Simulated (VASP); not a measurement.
The input files of a VASP run:

**POSCAR**
```
Hf
1
    1.5950000000    -2.7626210000     0.0000000000
    1.5950000000     2.7626210000     0.0000000000
    0.0000000000     0.0000000000     5.0500000000
Hf
3
Direct
  0.3333330000   0.6666670000   0.2500000000
  0.6666670000   0.3333330000   0.7500000000
  0.7166670000   0.3833330000   0.8000000000
```

**INCAR**
```
SYSTEM = Hf
PREC = Accurate
ENCUT = 400
EDIFF = 1E-6
NELM = 40
ALGO = Normal
LREAL = .FALSE.
LASPH = .TRUE.
ISMEAR = 1
SIGMA = 0.1
GGA = PE
LMAXMIX = 6
LWAVE = .FALSE.
LCHARG = .FALSE.
ISIF = 2
```

File KPOINTS:
```
Automatic mesh
0
Gamma
10 10 6
0 0 0
```

POTCAR, in this order: Hf_pv (PBE.64 set). Program: vasp_std.

Output of the run:

### standard output
```
 POSCAR found type information on POSCAR Hf
 POSCAR found :  1 types and       3 ions
 Reading from existing POTCAR
 Reading from existing POTCAR
 LDA part: xc-table for (Slater+PW92), standard interpolation

 -----------------------------------------------------------------------------
|                                                                             |
|           W    W    AA    RRRRR   N    N  II  N    N   GGGG   !!!           |
|           W    W   A  A   R    R  NN   N  II  NN   N  G    G  !!!           |
|           W    W  A    A  R    R  N N  N  II  N N  N  G       !!!           |
|           W WW W  AAAAAA  RRRRR   N  N N  II  N  N N  G  GGG   !            |
|           WW  WW  A    A  R   R   N   NN  II  N   NN  G    G                |
|           W    W  A    A  R    R  N    N  II  N    N   GGGG   !!!           |
|                                                                             |
|     The distance between some ions is very small. Please check the          |
|     nearest-neighbor list in the OUTCAR file.                               |
|     I HOPE YOU KNOW WHAT YOU ARE DOING!                                     |
|                                                                             |
 -----------------------------------------------------------------------------

 POSCAR, INCAR and KPOINTS ok, starting setup
 WAVECAR not read
 entering main loop
       N       E                     dE             d eps       ncg     rms          rms(c)
DAV:   1     0.330094543892E+04    0.33009E+04   -0.17965E+04 11848   0.142E+03
DAV:   2     0.312039856377E+04   -0.18055E+03   -0.17541E+03 12833   0.401E+02
DAV:   3     0.311035825479E+04   -0.10040E+02   -0.97115E+01 14997   0.684E+01
DAV:   4     0.311011756160E+04   -0.24069E+00   -0.23785E+00 13294   0.994E+00
DAV:   5     0.311011113573E+04   -0.64259E-02   -0.64232E-02 14424   0.142E+00    0.176E+03
DAV:   6     0.314187375102E+04    0.31763E+02   -0.19789E+02 13801   0.911E+01    0.201E+02
DAV:   7     0.314158737873E+04   -0.28637E+00   -0.13166E+01 13314   0.247E+01    0.157E+02
DAV:   8     0.314124776982E+04   -0.33961E+00   -0.14008E+00 16595   0.932E+00    0.119E+02
DAV:   9     0.314128220560E+04    0.34436E-01   -0.35810E-01 14418   0.457E+00    0.178E+01
DAV:  10     0.314127928272E+04   -0.29229E-02   -0.33318E-02 13450   0.125E+00    0.393E+00
DAV:  11     0.314127971366E+04    0.43094E-03   -0.25971E-03 15525   0.322E-01    0.104E+00
DAV:  12     0.314127972425E+04    0.10590E-04   -0.14882E-04 13000   0.950E-02    0.574E-01
DAV:  13     0.314127972561E+04    0.13611E-05   -0.24969E-05 13220   0.361E-02    0.164E-01
DAV:  14     0.314127972637E+04    0.76694E-06   -0.11903E-05 12434   0.246E-02    0.118E-01
DAV:  15     0.314127972649E+04    0.11083E-06   -0.65242E-07  6400   0.711E-03
   1 F= 0.31412797E+04 E0= 0.31412798E+04  d E =-.163938E-03
```

### OUTCAR
```
------------------------ aborting loop because EDIFF is reached ----------------------------------------
  FORCE on cell =-STRESS in cart. coord.  units (eV):
  Direction    XX          YY          ZZ          XY          YZ          ZX
  --------------------------------------------------------------------------------------
  Total     1357.7656403      8.8284735   3386.5575751     -0.4252588     -0.1998093   2137.1023825
  in kB    48880.0933524    317.8284959 121917.3953837    -15.3094814     -7.1932141  76936.5204550
  external PRESSURE =   57038.4390773 kB  Pullay stress =       0.0000000 kB
  volume of cell :       44.50
      direct lattice vectors                 reciprocal lattice vectors
     1.595000000 -2.762621000  0.000000000     0.313479624 -0.180987548  0.000000000
     1.595000000  2.762621000  0.000000000     0.313479624  0.180987548  0.000000000
     0.000000000  0.000000000  5.050000000     0.000000000  0.000000000  0.198019802
 POSITION                                       TOTAL-FORCE (eV/Angst)
 -----------------------------------------------------------------------------------
      1.59500      0.92088      1.26250         0.145564     -0.281006      1.813459
      1.59500     -0.92088      3.78750     -8459.048640     -0.226600 -13382.671135
      1.75450     -0.92088      4.04000      8458.903077      0.507607  13380.857676
 -----------------------------------------------------------------------------------
    total drift:                               -0.000046     -0.000033     -0.000091
  FREE ENERGIE OF THE ION-ELECTRON SYSTEM (eV)
  ---------------------------------------------------
  free  energy   TOTEN  =      3141.2797264857 eV

  energy  without entropy=     3141.2798904239  energy(sigma->0) =     3141.27978113
```
(Selected blocks of OUTCAR.)

Q: Read input and log: which fault does this run have?
(A) one atom is typed twice, on or next to the same site
(B) POTIM is too large for the ionic optimiser
(C) NELM is too small, so the electronic loop ends before EDIFF is met
(D) ISPIN is misspelt, so the run is not spin-polarised

A: A, one atom is typed twice, on or next to the same site. The run ends without an error.

To mend it, correct POSCAR.
POSCAR:
```
Hf
1
    1.5950000000    -2.7626210000     0.0000000000
    1.5950000000     2.7626210000     0.0000000000
    0.0000000000     0.0000000000     5.0500000000
Hf
2
Direct
  0.3333330000   0.6666670000   0.2500000000
  0.6666670000   0.3333330000   0.7500000000
```
The mended run (PBE GGA, plane waves, VASP's PBE PAW potentials (set 64)) converges, and its OSZICAR ends with
```
   1 F= -.19843124E+02 E0= -.19842705E+02  d E =-.125759E-02
```

The compound is Hf in the hcp structure. The cell was not relaxed at this level, atoms are displaced from their ideal sites.
